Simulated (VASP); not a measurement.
Computed with PBE GGA, VASP's PBE PAW potentials (set 64) (plane waves; VASP).

VASP input:

POSCAR:
```
Pt3Ti(100) slab
1
    3.9463690324     0.0000000000     0.0000000000
    0.0000000000     3.9463690324     0.0000000000
    0.0000000000     0.0000000000    26.9400090069
Ti Pt
3 9
Direct
  0.0000000000   0.0000000000   0.3168910000
  0.0000000000   0.0000000000   0.4633780000
  0.0000000000   0.0000000000   0.6098650000
  0.5000000000   0.5000000000   0.3168910000
  0.0000000000   0.5000000000   0.3901350000
  0.5000000000   0.0000000000   0.3901350000
  0.5000000000   0.5000000000   0.4633780000
  0.0000000000   0.5000000000   0.5366220000
  0.5000000000   0.0000000000   0.5366220000
  0.5000000000   0.5000000000   0.6098650000
  0.0000000000   0.5000000000   0.6831090000
  0.5000000000   0.0000000000   0.6831090000
```

### INCAR
```
# general
SYSTEM  = Pt3Ti(100) slab
PREC    = Normal
ENCUT   = 400
LREAL   = F
LASPH   = T

# electronic loop
EDIFF   = 1E-5
NELM    = 100
NELMIN  = 4
ALGO    = Normal
LMAXMIX = 6

# smearing
ISMEAR  = 1
SIGMA   = 0.1

# functional
GGA     = PE

# ions
IBRION  = 2
NSW     = 50
ISIF    = 2
EDIFFG  = -0.03

# output
LWAVE   = T
LCHARG  = F

# other
LDIPOL  = T
IDIPOL  = 3
DIPOL   = 0.5 0.5 0.5
```

**KPOINTS**
```
Regular mesh
0
G
7 7 1
0 0 0
```

POTCAR, in this order: Ti_sv Pt (PBE.64 set). Program: vasp_std.

The run wrote:

OSZICAR:
```
...
DAV:  12    -0.844591638802E+02    0.89843E-05   -0.29752E-05  1376   0.368E-02
   2 F= -.84459164E+02 E0= -.84457072E+02  d E =-.175269E+00
       N       E                     dE             d eps       ncg     rms          rms(c)
DAV:   1    -0.843345763798E+02    0.12460E+00   -0.19448E+01  1677   0.239E+01    0.946E-01
DAV:   2    -0.845928660120E+02   -0.25829E+00   -0.19841E+00  1670   0.607E+00    0.258E+00
DAV:   3    -0.845003060371E+02    0.92560E-01   -0.37239E-01  2135   0.382E+00    0.105E+00
DAV:   4    -0.845053433780E+02   -0.50373E-02   -0.13937E-01  2317   0.183E+00    0.106E+00
DAV:   5    -0.844956311308E+02    0.97122E-02   -0.28908E-02  2194   0.103E+00    0.642E-01
DAV:   6    -0.844909163412E+02    0.47148E-02   -0.23278E-02  2248   0.104E+00    0.401E-01
DAV:   7    -0.844895121239E+02    0.14042E-02   -0.71844E-03  2229   0.455E-01    0.149E-01
DAV:   8    -0.844896680174E+02   -0.15589E-03   -0.17656E-03  2269   0.266E-01    0.154E-01
DAV:   9    -0.844893568583E+02    0.31116E-03   -0.60367E-04  2109   0.156E-01    0.716E-02
DAV:  10    -0.844892952689E+02    0.61589E-04   -0.19716E-04  2208   0.832E-02    0.321E-02
DAV:  11    -0.844892974516E+02   -0.21827E-05   -0.28848E-05  1319   0.308E-02
   3 F= -.84489297E+02 E0= -.84487944E+02  d E =-.205403E+00
       N       E                     dE             d eps       ncg     rms          rms(c)
DAV:   1    -0.844167999931E+02    0.72495E-01   -0.11843E+01  1650   0.224E+01    0.604E-01
DAV:   2    -0.845211395976E+02   -0.10434E+00   -0.10720E+00  1572   0.449E+00    0.607E-01
DAV:   3    -0.846002146915E+02   -0.79075E-01   -0.60081E-01  2384   0.288E+00    0.244E+00
DAV:   4    -0.845183789906E+02    0.81836E-01   -0.35045E-01  2328   0.212E+00    0.286E-01
DAV:   5    -0.845193497944E+02   -0.97080E-03   -0.10685E-02  2072   0.455E-01    0.244E-01
DAV:   6    -0.845187134763E+02    0.63632E-03   -0.43704E-03  2205   0.384E-01    0.972E-02
DAV:   7    -0.845186899934E+02    0.23483E-04   -0.11283E-03  2194   0.159E-01    0.728E-02
DAV:   8    -0.845186369186E+02    0.53075E-04   -0.38923E-04  2149   0.996E-02    0.342E-02
DAV:   9    -0.845186294285E+02    0.74901E-05   -0.17186E-04  1880   0.876E-02    0.228E-02
DAV:  10    -0.845186199321E+02    0.94963E-05   -0.59350E-05  1389   0.525E-02
   4 F= -.84518620E+02 E0= -.84517466E+02  d E =-.293225E-01
       N       E                     dE             d eps       ncg     rms          rms(c)
DAV:   1    -0.844821628878E+02    0.36467E-01   -0.48835E+00  1650   0.144E+01    0.392E-01
DAV:   2    -0.845234829535E+02   -0.41320E-01   -0.43788E-01  1580   0.286E+00    0.253E-01
DAV:   3    -0.845319101267E+02   -0.84272E-02   -0.41786E-02  2224   0.967E-01    0.813E-01
DAV:   4    -0.845248865143E+02    0.70236E-02   -0.38249E-02  2256   0.879E-01    0.274E-01
DAV:   5    -0.845241641812E+02    0.72233E-03   -0.36606E-03  2140   0.324E-01    0.140E-01
DAV:   6    -0.845240862139E+02    0.77967E-04   -0.20865E-03  2229   0.232E-01    0.941E-02
DAV:   7    -0.845240063503E+02    0.79864E-04   -0.66280E-04  2186   0.139E-01    0.500E-02
DAV:   8    -0.845239815578E+02    0.24792E-04   -0.26195E-04  2168   0.105E-01    0.274E-02
DAV:   9    -0.845239715520E+02    0.10006E-04   -0.13021E-04  1696   0.725E-02    0.197E-02
DAV:  10    -0.845239655201E+02    0.60318E-05   -0.26903E-05  1164   0.330E-02
   5 F= -.84523966E+02 E0= -.84522888E+02  d E =-.346681E-01
       N       E                     dE             d eps       ncg     rms          rms(c)
DAV:   1    -0.845090265888E+02    0.14945E-01   -0.20471E+00  1815   0.103E+01    0.325E-01
DAV:   2    -0.845394285391E+02   -0.30402E-01   -0.25178E-01  1586   0.224E+00    0.980E-01
DAV:   3    -0.845320005106E+02    0.74280E-02   -0.10243E-01  2096   0.131E+00    0.431E-01
DAV:   4    -0.845296181305E+02    0.23824E-02   -0.12555E-02  2325   0.703E-01    0.208E-01
DAV:   5    -0.845290458773E+02    0.57225E-03   -0.27906E-03  2222   0.303E-01    0.103E-01
DAV:   6    -0.845290505389E+02   -0.46616E-05   -0.68676E-04  2106   0.160E-01    0.773E-02
DAV:   7    -0.845290828114E+02   -0.32272E-04   -0.75561E-04  2200   0.170E-01    0.574E-02
DAV:   8    -0.845289969068E+02    0.85905E-04   -0.38893E-04  2205   0.124E-01    0.209E-02
DAV:   9    -0.845289942121E+02    0.26947E-05   -0.39232E-05  1536   0.328E-02
   6 F= -.84528994E+02 E0= -.84528066E+02  d E =-.502869E-02
       N       E                     dE             d eps       ncg     rms          rms(c)
DAV:   1    -0.845241878951E+02    0.48090E-02   -0.55978E-01  1815   0.541E+00    0.172E-01
DAV:   2    -0.845329561678E+02   -0.87683E-02   -0.66733E-02  1578   0.119E+00    0.521E-01
DAV:   3    -0.845305208723E+02    0.24353E-02   -0.21137E-02  2152   0.727E-01    0.230E-01
DAV:   4    -0.845298434626E+02    0.67741E-03   -0.33386E-03  2306   0.378E-01    0.107E-01
DAV:   5    -0.845297004739E+02    0.14299E-03   -0.76418E-04  2255   0.170E-01    0.556E-02
DAV:   6    -0.845297386943E+02   -0.38220E-04   -0.40439E-04  2181   0.126E-01    0.599E-02
DAV:   7    -0.845297068268E+02    0.31867E-04   -0.43642E-04  2104   0.128E-01    0.318E-02
DAV:   8    -0.845296852571E+02    0.21570E-04   -0.73420E-05  1530   0.526E-02    0.946E-03
DAV:   9    -0.845296853127E+02   -0.55599E-07   -0.13380E-05  1112   0.237E-02
   7 F= -.84529685E+02 E0= -.84528836E+02  d E =-.571979E-02
       N       E                     dE             d eps       ncg     rms          rms(c)
DAV:   1    -0.845247499352E+02    0.49353E-02   -0.71202E-01  1716   0.533E+00    0.174E-01
DAV:   2    -0.845312646575E+02   -0.65147E-02   -0.66667E-02  1548   0.101E+00    0.187E-01
DAV:   3    -0.845342850441E+02   -0.30204E-02   -0.92574E-03  2264   0.590E-01    0.423E-01
DAV:   4    -0.845313414329E+02    0.29436E-02   -0.90567E-03  2368   0.623E-01    0.135E-01
DAV:   5    -0.845310622125E+02    0.27922E-03   -0.20178E-03  2258   0.281E-01    0.722E-02
DAV:   6    -0.845310596984E+02    0.25141E-05   -0.44653E-04  2101   0.119E-01    0.606E-02
DAV:   7    -0.845310519102E+02    0.77882E-05   -0.24927E-04  2063   0.978E-02    0.354E-02
DAV:   8    -0.845310329383E+02    0.18972E-04   -0.66806E-05  1709   0.523E-02    0.186E-02
DAV:   9    -0.845310305476E+02    0.23907E-05   -0.13588E-05  1099   0.228E-02
   8 F= -.84531031E+02 E0= -.84530383E+02  d E =-.134523E-02
       N       E                     dE             d eps       ncg     rms          rms(c)
DAV:   1    -0.845298856007E+02    0.11473E-02   -0.14440E-01  1716   0.240E+00    0.785E-02
DAV:   2    -0.845311921806E+02   -0.13066E-02   -0.13567E-02  1540   0.452E-01    0.739E-02
DAV:   3    -0.845316519872E+02   -0.45981E-03   -0.14216E-03  2200   0.227E-01    0.172E-01
DAV:   4    -0.845312471173E+02    0.40487E-03   -0.15467E-03  2360   0.249E-01    0.676E-02
DAV:   5    -0.845311742816E+02    0.72836E-04   -0.45671E-04  2085   0.135E-01    0.329E-02
DAV:   6    -0.845311756418E+02   -0.13602E-05   -0.99043E-05  1877   0.592E-02
   9 F= -.84531176E+02 E0= -.84530597E+02  d E =-.149033E-02
       N       E                     dE             d eps       ncg     rms          rms(c)
DAV:   1    -0.845292676225E+02    0.19067E-02   -0.26478E-01  1724   0.324E+00    0.110E-01
DAV:   2    -0.845338616988E+02   -0.45941E-02   -0.29845E-02  1648   0.814E-01    0.390E-01
DAV:   3    -0.845316904388E+02    0.21713E-02   -0.99361E-03  2096   0.540E-01    0.126E-01
DAV:   4    -0.845315907671E+02    0.99672E-04   -0.88299E-04  2186   0.145E-01    0.692E-02
DAV:   5    -0.845315831699E+02    0.75972E-05   -0.43347E-04  2189   0.134E-01    0.550E-02
DAV:   6    -0.845315751598E+02    0.80101E-05   -0.40018E-04  2128   0.123E-01    0.418E-02
DAV:   7    -0.845315499300E+02    0.25230E-04   -0.16242E-04  1991   0.651E-02    0.122E-02
DAV:   8    -0.845315492856E+02    0.64438E-06   -0.11383E-05  1071   0.207E-02
  10 F= -.84531549E+02 E0= -.84531001E+02  d E =-.373644E-03
```

OUTCAR:
```
------------------------ aborting loop because EDIFF is reached ----------------------------------------
  FORCE on cell =-STRESS in cart. coord.  units (eV):
  Direction    XX          YY          ZZ          XY          YZ          ZX
  --------------------------------------------------------------------------------------
  Total       -4.7935783     -4.7935783     -0.7212470      0.0000000      0.0000000      0.0000000
  in kB      -18.3053181    -18.3053181     -2.7542382      0.0000000      0.0000000      0.0000000
  external PRESSURE =     -13.1216248 kB  Pullay stress =       0.0000000 kB
  volume of cell :      419.56
      direct lattice vectors                 reciprocal lattice vectors
     3.946369032  0.000000000  0.000000000     0.253397488  0.000000000  0.000000000
     0.000000000  3.946369032  0.000000000     0.000000000  0.253397488  0.000000000
     0.000000000  0.000000000 26.940009007     0.000000000  0.000000000  0.037119512
 POSITION                                       TOTAL-FORCE (eV/Angst)
 -----------------------------------------------------------------------------------
      0.00000      0.00000      8.59502         0.000000      0.000000      0.001751
      0.00000      0.00000     12.54867        -0.000000      0.000000     -0.006174
      0.00000      0.00000     16.58590         0.000000      0.000000     -0.009731
      1.97318      1.97318      8.55874         0.000000     -0.000000      0.013777
      0.00000      1.97318     10.48624         0.000000      0.000000      0.011668
      1.97318      0.00000     10.48624         0.000000      0.000000      0.011668
      1.97318      1.97318     12.47054         0.000000     -0.000000      0.021271
      0.00000      1.97318     14.43263         0.000000      0.000000     -0.001297
      1.97318      3.94637     14.43263        -0.000000      0.000000     -0.001297
      1.97318      1.97318     16.41273         0.000000     -0.000000     -0.017586
      0.00000      1.97318     18.31536         0.000000      0.000000     -0.012025
      1.97318      0.00000     18.31536         0.000000     -0.000000     -0.012025
 -----------------------------------------------------------------------------------
    total drift:                               -0.000000      0.000000      0.003485
  FREE ENERGIE OF THE ION-ELECTRON SYSTEM (eV)
  ---------------------------------------------------
  free  energy   TOTEN  =       -84.5315492856 eV

  energy  without entropy=      -84.5299050227  energy(sigma->0) =      -84.53100120

 reached required accuracy - stopping structural energy minimisation
```
(Selected blocks of OUTCAR.)

CONTCAR:
```
Pt3Ti(100) slab
   1.00000000000000
     3.9463690323999998    0.0000000000000000    0.0000000000000000
     0.0000000000000000    3.9463690323999998    0.0000000000000000
     0.0000000000000000    0.0000000000000000   26.9400090068999987
  Ti              Pt
     3     9
Direct
     0.0000000000000000    0.0000000000000000    0.3190429427186933
     0.0000000000000000    0.0000000000000000    0.4658004338115435
     0.0000000000000000    0.0000000000000000    0.6156606121081531
     0.5000000000000000    0.5000000000000000    0.3176960863304822
     0.0000000000000000    0.5000000000000000    0.3892440491191809
     0.5000000000000000    0.0000000000000000    0.3892440491191809
     0.5000000000000000    0.5000000000000000    0.4629003178260567
     0.0000000000000000    0.5000000000000000    0.5357320399578650
     0.5000000000000000    1.0000000000000000    0.5357320399578650
     0.5000000000000000    0.5000000000000000    0.6092325914905928
     0.0000000000000000    0.5000000000000000    0.6798574187801933
     0.5000000000000000    0.0000000000000000    0.6798574187801933
```

**OUTCAR**
```
 val. band max:        2.0687226323   @ k =   0.2857   0.1429   0.0000

 cond. band min:       2.0770944198   @ k =   0.2857   0.0000   0.0000


 Fermi energy:         2.0697681938

 k-point     1 :       0.0000    0.0000    0.0000
  band No.  band energies     occupation
      1     -55.8914      2.00000
      2     -55.8345      2.00000
      3     -55.7528      2.00000
      4     -32.1849      2.00000
      5     -32.1186      2.00000
      6     -32.1104      2.00000
      7     -32.1104      2.00000
      8     -31.9964      2.00000
      9     -31.9895      2.00000
     10     -31.9895      2.00000
     11     -31.9760      2.00000
     12     -31.9760      2.00000
     13      -7.1948      2.00000
     14      -6.3683      2.00000
     15      -5.2131      2.00000
     16      -4.5095      2.00000
     17      -4.2336      2.00000
     18      -4.0797      2.00000
     19      -4.0154      2.00000
     20      -3.9527      2.00000
     21      -3.8762      2.00000
     22      -3.8427      2.00000
     23      -3.8427      2.00000
     24      -3.7423      2.00000
     25      -3.6593      2.00000
     26      -3.4165      2.00000
     27      -3.2924      2.00000
     28      -3.2924      2.00000
     29      -3.2493      2.00000
     30      -3.2180      2.00000
     31      -2.5415      2.00000
     32      -2.4384      2.00000
     33      -2.4384      2.00000
     34      -1.7866      2.00000
     35      -1.2890      2.00000
     36      -1.1016      2.00000
     37      -1.1016      2.00000
     38      -1.0835      2.00000
     39      -0.8928      2.00000
     40      -0.8928      2.00000
     41      -0.6890      2.00000
     42      -0.6890      2.00000
     43      -0.6429      2.00000
     44      -0.2277      2.00000
     45       0.1019      2.00000
     46       0.1019      2.00000
     47       0.2945      2.00000
     48       0.3310      2.00000
     49       0.6561      2.00000
     50       0.7314      2.00000
     51       0.7537      2.00000
...
```

Unless said otherwise, spin-orbit coupling is left out, though it shifts the bands of the heavy elements here.

The cell is a thin slab with vacuum, built from Pt3Ti (L1_2): (100) face.
